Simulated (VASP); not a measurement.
Computed with PBE GGA, VASP's PBE PAW potentials (set 64) (plane waves; VASP).

Input for VASP

### POSCAR
```
C62Ge
7.1465550
  1.0000000222   0.0000000000   0.0000000000
  0.0000000000   1.0000000222   0.0000000000
  0.0000000000   0.0000000000   1.0000000222
C Ge
62 1
direct
  0.4983118704   0.0001540789   0.0002332376
  0.6208708833   0.1292114652   0.1292806257
  0.7470151591   0.2527956291   0.0037081706
  0.8706075062   0.3789181809   0.1292873464
  0.7470164121   0.0036667138   0.2528335091
  0.8705891537   0.1292197288   0.3789717845
  0.9984805729   0.0013402197   0.0013868010
  0.1212206620   0.1265398449   0.1265994109
  0.2460498979   0.2494243690   0.9988641530
  0.3687716391   0.3746036899   0.1219845288
  0.4993576117   0.5004618713   0.9996608387
  0.6252000982   0.6310580707   0.1219883101
  0.7503874548   0.7537585195   0.9988710092
  0.8732528928   0.8785837610   0.1266013602
  0.2460478154   0.9988205594   0.2494817741
  0.3687711724   0.1218971970   0.3746601519
  0.4821008686   0.2445899522   0.2446414074
  0.7552032900   0.5177125897   0.2446682256
  0.8778927470   0.6310340840   0.3746911387
  0.4993804196   0.9996045201   0.5005203888
  0.6252040136   0.1219025180   0.6311159371
  0.7552036770   0.2446189066   0.5177666788
  0.8779098510   0.3746259531   0.6310901486
  0.7503854579   0.9988280725   0.7538311394
  0.8732870888   0.1265432460   0.8786470235
  0.9996481528   0.5014913322   0.0002229813
  0.1222939633   0.6269372478   0.1226862631
  0.2499764050   0.7498297788   0.9978102114
  0.3728553129   0.8775109588   0.1226832827
  0.9961569514   0.2527897201   0.2528470028
  0.1229876795   0.3759308043   0.3759853986
  0.2453022853   0.5017654847   0.2453712660
  0.3680551789   0.6317651551   0.3586386561
  0.4980396885   0.7545074697   0.2453719017
  0.6238784387   0.8768386906   0.3759943093
  0.9996423773   0.0001732088   0.5015795884
  0.1222961480   0.1226275684   0.6269901434
  0.2453012581   0.2453065435   0.5018196017
  0.3680940181   0.3585726215   0.6317862979
  0.6412354992   0.6317507894   0.6317964844
  0.7545237951   0.7545207953   0.5018422705
  0.8771914246   0.8775306084   0.6270068435
  0.2499897676   0.9977667971   0.7498742436
  0.3728754539   0.1226045929   0.8775832517
  0.4980739667   0.2453033174   0.7545727601
  0.6238756837   0.3759409632   0.8769063977
  0.7545084702   0.5017588099   0.7545790134
  0.8771915030   0.6269279696   0.8775965709
  0.0009680160   0.7537426823   0.2494904576
  0.1236497833   0.8761361219   0.3749735121
  0.0002131375   0.5004511999   0.5005236180
  0.1271151775   0.6235237587   0.6235906407
  0.2526890090   0.7471006999   0.4974484462
  0.3762902274   0.8726993860   0.6235684833
  0.0010015964   0.2494543461   0.7538058068
  0.1236758702   0.3749190951   0.8762305896
  0.2526914755   0.4973819167   0.7471964508
  0.3762871456   0.6235360230   0.8727708698
  0.5024330435   0.7471227551   0.7471888270
  0.6249007140   0.8761452968   0.8762300652
  0.0020447300   0.7498307967   0.7499062065
  0.1247750163   0.8750463767   0.8751174159
  0.5614604201   0.4383585761   0.4384387708
```

**KPOINTS**
```
Automatic mesh
0
Gamma
1 1 1
0 0 0
```

**INCAR**
```
! general
SYSTEM     = C62Ge
PREC       = Normal
ENCUT      = 400
LREAL      = Auto
LASPH      = .TRUE.
ISYM       = 0

! electronic loop
EDIFF      = 1E-6
NELM       = 100
NELMIN     = 4
ALGO       = Fast
LMAXMIX    = 4

! smearing
ISMEAR     = 0
SIGMA      = 0.05

! functional
GGA        = PE

! spin
ISPIN      = 2
MAGMOM     = 63*0.0317
NUPDOWN    = 2

! output
LWAVE      = .TRUE.
LCHARG     = .FALSE.
LORBIT     = 11

! other
LHYPERFINE = .TRUE.
```

POTCAR, in this order: C Ge (PBE.64 set). Program: vasp_gam. Read from the step before: WAVECAR.

Output

File OSZICAR:
```
       N       E                     dE             d eps       ncg     rms          rms(c)
DAV:   1    -0.556253373361E+03   -0.55625E+03   -0.63703E-06   640   0.569E-03    0.161E-03
RMM:   2    -0.556253373325E+03    0.35712E-07   -0.64275E-07   386   0.206E-03    0.826E-04
RMM:   3    -0.556253373331E+03   -0.58844E-08   -0.20526E-07   436   0.107E-03    0.389E-04
RMM:   4    -0.556253373333E+03   -0.14443E-08   -0.12809E-08   209   0.513E-04
   1 F= -.55625337E+03 E0= -.55625337E+03  d E =-.252380E-11  mag=     2.0000
```

File OUTCAR:
```
------------------------ aborting loop because EDIFF is reached ----------------------------------------
  FORCE on cell =-STRESS in cart. coord.  units (eV):
  Direction    XX          YY          ZZ          XY          YZ          ZX
  --------------------------------------------------------------------------------------
  Total       10.5262023     10.5289574     10.5319569     13.8829897    -13.8806584     13.8894198
  in kB       46.2053267     46.2174203     46.2305867     60.9401240    -60.9298905     60.9683491
  external PRESSURE =      46.2177779 kB  Pullay stress =       0.0000000 kB
  volume of cell :      365.00
      direct lattice vectors                 reciprocal lattice vectors
     7.146555159  0.000000000  0.000000000     0.139927556  0.000000000  0.000000000
     0.000000000  7.146555159  0.000000000     0.000000000  0.139927556  0.000000000
     0.000000000  0.000000000  7.146555159     0.000000000  0.000000000  0.139927556
 POSITION                                       TOTAL-FORCE (eV/Angst)
 -----------------------------------------------------------------------------------
      3.56121      0.00110      0.00167         0.000942      0.002868      0.004184
      4.43709      0.92342      0.92391         0.000795      0.001846     -0.004963
      5.33859      1.80662      0.02650         0.004111     -0.004087      0.003955
      6.22184      2.70796      0.92396        -0.004847      0.005565     -0.003037
      5.33859      0.02620      1.80689         0.000523     -0.003867      0.002195
      6.22171      0.92348      2.70834         0.000974      0.000731      0.006724
      7.13570      0.00958      0.00991        -0.001746      0.000069      0.005989
      0.86631      0.90432      0.90475         0.002515      0.000994     -0.000327
      1.75841      1.78253      7.13844         0.009083      0.001783      0.007307
      2.63545      2.67713      0.87177        -0.000500      0.000338     -0.004213
      3.56869      3.57658      7.14413         0.005413     -0.006659     -0.002692
      4.46803      4.50989      0.87180         0.001742     -0.004115     -0.002487
      5.36269      5.38678      7.13849        -0.005475     -0.007402      0.006200
      6.24075      6.27885      0.90476         0.004024      0.000408     -0.001316
      1.75839      7.13813      1.78294         0.005147     -0.004177      0.005336
      2.63544      0.87115      2.67753         0.000360      0.005212      0.001639
      3.44536      1.74798      1.74834         0.002326      0.001339      0.006296
      5.39710      3.69986      1.74853         0.000834     -0.004993      0.001208
      6.27391      4.50972      2.67775         0.000053      0.000876     -0.004096
      3.56885      7.14373      3.57700         0.000425     -0.008024     -0.008733
      4.46805      0.87118      4.51030         0.004596      0.005734     -0.000824
      5.39710      1.74818      3.70025         0.000755     -0.003270     -0.004515
      6.27403      2.67729      4.51012        -0.003742     -0.004554      0.004847
      5.36267      7.13818      5.38730        -0.002602     -0.002041     -0.007546
      6.24099      0.90435      6.27930        -0.004538      0.004241     -0.003478
      7.14404      3.58394      0.00159        -0.002298     -0.000953      0.007773
      0.87398      4.48044      0.87678        -0.008089     -0.000887     -0.002606
      1.78647      5.35870      7.13091         0.005175     -0.006004      0.011459
      2.66463      6.27118      0.87676         0.003734      0.006865     -0.001701
      7.11909      1.80658      1.80699         0.002218     -0.002598      0.000013
      0.87894      2.68661      2.68700        -0.003136      0.005141      0.006955
      1.75307      3.58589      1.75356         0.005327     -0.008221     -0.002666
      2.63033      4.51494      2.56303        -0.002218     -0.002892      0.010780
      3.55927      5.39213      1.75356         0.009204     -0.000392     -0.001170
      4.45858      6.26638      2.68706        -0.000226      0.001462      0.003955
      7.14400      0.00124      3.58457        -0.003556      0.001054     -0.009682
      0.87400      0.87636      4.48082        -0.004181      0.001853      0.002453
      1.75306      1.75310      3.58628         0.008018     -0.003635     -0.009931
      2.63060      2.56256      4.51510        -0.008816      0.012212      0.010140
      4.58262      4.51484      4.51517        -0.008908      0.003318      0.009079
      5.39225      5.39222      3.58644        -0.003032     -0.005862     -0.012069
      6.26890      6.27132      4.48094         0.001350      0.003964      0.003315
      1.78657      7.13060      5.35902         0.003897      0.003038     -0.001601
      2.66477      0.87620      6.27170         0.001747      0.004479      0.001077
      3.55951      1.75307      5.39260         0.001266     -0.002785     -0.002844
      4.45856      2.68668      6.26686        -0.000718      0.002712     -0.002840
      5.39214      3.58585      5.39264         0.001515     -0.004292     -0.006895
      6.26890      4.48038      6.27179         0.000619      0.002475      0.000458
      0.00692      5.38666      1.78300         0.003849     -0.003437      0.002981
      0.88367      6.26136      2.67977        -0.005980      0.008968     -0.001762
      0.00152      3.57650      3.57702         0.008085     -0.004710     -0.009333
      0.90844      4.45605      4.45652         0.000105      0.011268      0.015220
      1.80586      5.33920      3.55504         0.000991      0.003123      0.003744
      2.68918      6.23679      4.45637        -0.012959     -0.001019      0.018487
      0.00716      1.78274      5.38711        -0.000522     -0.002835     -0.003926
      0.88386      2.67938      6.26203        -0.008745     -0.003868     -0.003136
      1.80587      3.55457      5.33988         0.006122      0.002652     -0.005400
      2.68916      4.45613      6.23731        -0.012671      0.009723     -0.003948
      3.59067      5.33935      5.33983        -0.007823     -0.003460     -0.006261
      4.46589      6.26142      6.26203         0.003951      0.007082     -0.000499
      0.01461      5.35871      5.35925        -0.002258     -0.004928     -0.007724
      0.89171      6.25357      6.25407         0.003284     -0.003589     -0.010826
      4.01251      3.13275      3.13333         0.004509     -0.003838     -0.008723
 -----------------------------------------------------------------------------------
    total drift:                                0.005811     -0.001242      0.001728
  FREE ENERGIE OF THE ION-ELECTRON SYSTEM (eV)
  ---------------------------------------------------
  free  energy   TOTEN  =      -556.2533733326 eV

  energy  without entropy=     -556.2533733326  energy(sigma->0) =     -556.25337333

 total charge

# of ion       s       p       d       tot
------------------------------------------
    1        0.833   1.759   0.000   2.592
    2        0.825   1.741   0.000   2.565
    3        0.825   1.753   0.000   2.578
    4        0.825   1.740   0.000   2.565
    5        0.825   1.754   0.000   2.579
    6        0.825   1.740   0.000   2.565
    7        0.827   1.760   0.000   2.588
    8        0.826   1.755   0.000   2.581
    9        0.830   1.771   0.000   2.601
   10        0.829   1.769   0.000   2.598
   11        0.825   1.753   0.000   2.578
   12        0.829   1.769   0.000   2.598
   13        0.830   1.771   0.000   2.601
   14        0.826   1.755   0.000   2.581
   15        0.830   1.771   0.000   2.601
   16        0.829   1.769   0.000   2.598
   17        0.837   1.764   0.000   2.601
   18        0.837   1.764   0.000   2.601
   19        0.829   1.769   0.000   2.598
   20        0.825   1.753   0.000   2.578
   21        0.829   1.769   0.000   2.598
...
```
(Selected blocks of OUTCAR.)

At this cut-off the stress carries a Pulay error, which pulls relaxed volumes low.  The supercell is sampled at Γ alone, which is coarse: total energies, pressure and levels can be off, energies of defects by several tenths of an eV.

The cell is a supercell with a defect, built from C (diamond): Ge_C-vac_C.
